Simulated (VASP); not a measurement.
Data:

```
LiCl
1.0
    0.00000     2.51860     2.57000
    2.51860     0.00000     2.57000
    2.51860     2.51860     0.00000
Li Cl
1 1
Direct
  0.00000   0.00000   0.00000
  0.50000   0.50000   0.50000
```

Method: PBE GGA, VASP's PBE PAW potentials (set 64) (plane waves; VASP). Settings: 600 eV cut-off, 8×8×8 Γ-centred mesh, Gaussian smearing of 0.050 eV, potentials Li_sv Cl.

Question: Predict the energy per atom (σ→0), pressure, band gap (on the k-mesh) with the smallest direct gap where there is one.

Answer: 
```
Property                                     Result
-----------------------------------  --------------
band gap (on the k-mesh)                    6.51 eV
smallest direct gap (on the k-mesh)         6.51 eV
energy per atom (σ→0)                -3.689 eV/atom
pressure                                   1.55 GPa
```

Only differences to runs with the same potentials and settings are physical.

The compound is LiCl in the rock salt structure. This cell was strained or had an atom moved on purpose.
